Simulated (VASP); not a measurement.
Energy against volume of EuS (rock salt). Level of theory: optB86b-vdW, VASP's PBE PAW potentials (set 64) (plane waves; VASP). Settings: 520 eV cut-off, 8×8×8 Γ-centred mesh, Gaussian smearing of 0.050 eV, potentials Eu_2 S.

The 4f electrons are frozen in the core of the lanthanide potential, so 4f levels, which can set the real gap, and their magnetism are missing.

| V (Å³/atom) | E (eV/atom) |
|---|---|
| 23.929 | -3.49604 |
| 24.669 | -3.50079 |
| 25.409 | -3.49675 |
| 26.149 | -3.48521 |

Q: Fit these four points and predict the energy of the run at 23.189 Å³/atom.

A: A cubic in V^(−2/3), the third-order Birch-Murnaghan form, passes through the four points with V0 = 24.68 Å³/atom and B0 = 63 GPa, and gives -3.4810 eV/atom there. The run gave -3.4809 eV/atom, +0.0 meV/atom from the fit; all five points give B0 = 63 GPa.

The compound is EuS in the rock salt structure. It was relaxed first, which changed the volume by -7 %.
